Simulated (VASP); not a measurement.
Computed with LDA (Ceperley-Alder, Perdew-Zunger), VASP's LDA PAW potentials (set 64) (plane waves; VASP 6.6.1).

Input for VASP

File KPOINTS:
```
Automatic mesh
0
G
5 7 7
0 0 0
```

INCAR:
```
SYSTEM = GaN
PREC = Accurate
ENCUT = 620
EDIFF = 1E-6
NELM = 100
ALGO = Normal
LREAL = .FALSE.
LASPH = .TRUE.
ISMEAR = 0
SIGMA = 0.05
LMAXMIX = 4
LWAVE = .FALSE.
LCHARG = .FALSE.
IBRION = 2
ISIF = 3
NSW = 30
EDIFFG = -0.01
LATTICE_CONSTRAINTS = .FALSE. .FALSE. .TRUE.
```

### POSCAR
```
GaN
1.0
  4.3741243009   0.0000000000   0.0000000000
  0.0000000000   3.1571594194   0.0000000000
  0.0000000000   0.0000000000   3.1824166948
Ga N
2 2
Cartesian
  0.0000000000   0.0000000000   0.0000000000
  2.1870621505   1.5785797097   1.5912083474
  1.0935310752   0.0000000000   1.5912083474
  3.2805932257   1.5785797097   0.0000000000
```

POTCAR, in this order: Ga_d N (LDA.64 set). Program: vasp_std.

Output

### OSZICAR
```
       N       E                     dE             d eps       ncg     rms          rms(c)
DAV:   1     0.283062643199E+03    0.28306E+03   -0.20781E+04  2328   0.339E+03
DAV:   2     0.509480658861E+01   -0.27797E+03   -0.27071E+03  2304   0.558E+02
DAV:   3    -0.305760475013E+02   -0.35671E+02   -0.34884E+02  2430   0.159E+02
DAV:   4    -0.320336564844E+02   -0.14576E+01   -0.14529E+01  2822   0.331E+01
DAV:   5    -0.320593800070E+02   -0.25724E-01   -0.25712E-01  2422   0.418E+00    0.108E+01
DAV:   6    -0.278904570790E+02    0.41689E+01   -0.15265E+01  3826   0.604E+01    0.316E+00
DAV:   7    -0.279367737362E+02   -0.46317E-01   -0.15323E+00  2298   0.989E+00    0.256E+00
DAV:   8    -0.278995565715E+02    0.37217E-01   -0.32255E-01  3652   0.786E+00    0.994E-01
DAV:   9    -0.278757292798E+02    0.23827E-01   -0.11704E-01  3724   0.583E+00    0.291E-01
DAV:  10    -0.278767092189E+02   -0.97994E-03   -0.57517E-03  2520   0.833E-01    0.101E-01
DAV:  11    -0.278763415178E+02    0.36770E-03   -0.18723E-03  3426   0.853E-01    0.112E-02
DAV:  12    -0.278763643947E+02   -0.22877E-04   -0.22064E-04  2178   0.112E-01    0.156E-02
DAV:  13    -0.278763580819E+02    0.63128E-05   -0.37016E-05  3032   0.969E-02    0.580E-03
DAV:  14    -0.278763583071E+02   -0.22512E-06   -0.60045E-06  2252   0.235E-02
   1 F= -.27876358E+02 E0= -.27876358E+02  d E =-.278764E+02
       N       E                     dE             d eps       ncg     rms          rms(c)
DAV:   1    -0.278765150925E+02   -0.15701E-03   -0.24603E-01  2198   0.449E+00    0.202E-01
DAV:   2    -0.278768898949E+02   -0.37480E-03   -0.13418E-02  2592   0.151E+00    0.102E-01
DAV:   3    -0.278766266909E+02    0.26320E-03   -0.10113E-03  3054   0.440E-01    0.300E-02
DAV:   4    -0.278766172981E+02    0.93928E-05   -0.22269E-04  2548   0.137E-01    0.892E-03
DAV:   5    -0.278766163701E+02    0.92803E-06   -0.13778E-05  2540   0.358E-02    0.429E-03
DAV:   6    -0.278766161820E+02    0.18808E-06   -0.87792E-07  1334   0.992E-03
   2 F= -.27876616E+02 E0= -.27876616E+02  d E =-.257875E-03
       N       E                     dE             d eps       ncg     rms          rms(c)
DAV:   1    -0.278767503466E+02   -0.13398E-03   -0.35005E-02  2198   0.171E+00    0.757E-02
DAV:   2    -0.278768064159E+02   -0.56069E-04   -0.19260E-03  2558   0.574E-01    0.383E-02
DAV:   3    -0.278767695433E+02    0.36873E-04   -0.14590E-04  2998   0.164E-01    0.111E-02
DAV:   4    -0.278767682377E+02    0.13056E-05   -0.30813E-05  2578   0.507E-02    0.346E-03
DAV:   5    -0.278767681028E+02    0.13488E-06   -0.17939E-06  1854   0.135E-02
   3 F= -.27876768E+02 E0= -.27876768E+02  d E =-.409796E-03
       N       E                     dE             d eps       ncg     rms          rms(c)
DAV:   1    -0.278767678963E+02    0.34146E-06   -0.36840E-05  2232   0.565E-02    0.252E-03
DAV:   2    -0.278767679182E+02   -0.21938E-07   -0.18278E-06  1494   0.200E-02
   4 F= -.27876768E+02 E0= -.27876768E+02  d E =-.409611E-03
       N       E                     dE             d eps       ncg     rms          rms(c)
DAV:   1    -0.278770064863E+02   -0.23859E-03   -0.75184E-03  2946   0.131E+00    0.959E-02
DAV:   2    -0.278768645065E+02    0.14198E-03   -0.71988E-04  3018   0.528E-01    0.479E-02
DAV:   3    -0.278768080516E+02    0.56455E-04   -0.11166E-04  3950   0.215E-01    0.116E-02
DAV:   4    -0.278768046456E+02    0.34060E-05   -0.23469E-05  2472   0.501E-02    0.312E-03
DAV:   5    -0.278768047228E+02   -0.77285E-07   -0.16986E-06  1498   0.179E-02
   5 F= -.27876805E+02 E0= -.27876805E+02  d E =-.368047E-04
```

**OUTCAR**
```
------------------------ aborting loop because EDIFF is reached ----------------------------------------
  FORCE on cell =-STRESS in cart. coord.  units (eV):
  Direction    XX          YY          ZZ          XY          YZ          ZX
  --------------------------------------------------------------------------------------
  Total        1.1438491      0.6842791      0.0016858      0.0000000      0.0000000      0.0000000
  in kB       41.7078830     24.9506974      0.0614673      0.0000000      0.0000000      0.0000000
  external PRESSURE =      22.2400159 kB  Pullay stress =       0.0000000 kB
  volume of cell :       43.94
      direct lattice vectors                 reciprocal lattice vectors
     4.374124301  0.000000000  0.000000000     0.228617189  0.000000000  0.000000000
     0.000000000  3.157159419  0.000000000     0.000000000  0.316740420  0.000000000
     0.000000000  0.000000000  3.181804807     0.000000000  0.000000000  0.314287035
  FREE ENERGIE OF THE ION-ELECTRON SYSTEM (eV)
  ---------------------------------------------------
  free  energy   TOTEN  =       -27.8768047228 eV

  energy  without entropy=      -27.8768047228  energy(sigma->0) =      -27.87680472

 reached required accuracy - stopping structural energy minimisation
```
(Selected blocks of OUTCAR.)

**CONTCAR**
```
GaN
   1.00000000000000
     4.3741243009000002    0.0000000000000000    0.0000000000000000
     0.0000000000000000    3.1571594194000001    0.0000000000000000
     0.0000000000000000    0.0000000000000000    3.1818048065058786
  Ga              N
     2     2
Direct
     0.0006531516180443    0.0000000000000000    0.0000000000000000
     0.5006531516180442    0.5000000000000000    0.5000000000000000
     0.2493468483819557    0.0000000000000000    0.5000000000000000
     0.7493468483819558    0.5000000000000000    0.0000000000000000
```

The compound is GaN in the zinc blende structure, a metastable form; wurtzite is the usual one. This cell is a film held at an in-plane strain of -2 % and +0 %. Symmetry was kept, so distortions that lower it aren't found.
